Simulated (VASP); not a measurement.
A cell of PdIn (CsCl type) near equilibrium:

```
InPd
1.0
    3.30636     0.00000     0.00000
    0.00000     3.30636     0.00000
    0.00000     0.00000     3.30636
In Pd
1 1
Cartesian
  1.65318   1.65318   1.65318
  0.00000   0.00000   0.00000
```

Level of theory: PBE GGA, VASP's PBE PAW potentials (set 64) (plane waves; VASP 6.6.1).

| run | ΔE (meV/atom) | σxx | σyy | σzz | largest shear component, with its sign (GPa) | largest force (eV/Å) |
|---|---|---|---|---|---|---|
| as it is | 0.0 | 0.26 | 0.26 | 0.26 | 0.00 | 0.000 |
| after one change | 48.2 | 11.87 | 11.37 | 11.87 | 0.00 | 0.000 |
Stress is in GPa, positive when the cell is compressed.

Question: What was changed between the two runs?
A) biaxial strain of -4.0 % in the xz plane
B) atom 2 (Pd) moved by 0.075 Å along x
C) biaxial strain of -2.0 % in the xy plane
D) isotropic strain of +1.5 %

Answer: A, biaxial strain of -4.0 % in the xz plane

The compound is PdIn in the CsCl type structure. The electron count is odd and the run is not spin-polarised, which forces a metal.
